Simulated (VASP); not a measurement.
Input:

```xyz
2
Lattice="1.8132 -3.0636 0.0000 1.8132 3.0636 0.0000 0.0000 0.0000 5.4382" Properties=species:S:1:pos:R:3 pbc="T T T"
Er     1.8132     1.0212     1.3595
Er     1.9128    -1.0212     4.0786
```

All values below come from PBE GGA, VASP's PBE PAW potentials (set 64) (plane waves; VASP 6.6.1). Numerical set-up: 400 eV cut-off, 11×11×6 Γ-centred mesh, first-order Methfessel-Paxton smearing of 0.10 eV, potentials Er_3.

The 4f electrons are frozen in the core of the lanthanide potential, so 4f levels, which can set the real gap, and their magnetism are missing.

Question: Give the force on each atom (eV/Å).

Answer: 
```tsv
atom	Fx	Fy	Fz
Er1	0.169	0.028	0.000
Er2	-0.169	-0.028	0.000
```

Question: Give the stress tensor in GPa (positive for a compressed cell).

Answer: 
```
-0.47  -0.46   0.00
-0.46   1.27   0.00
 0.00   0.00   1.88
```
The pressure is its mean diagonal, 0.89 GPa.

The compound is Er in the hcp structure. The cell was not relaxed at this level, atoms are displaced from their ideal sites.
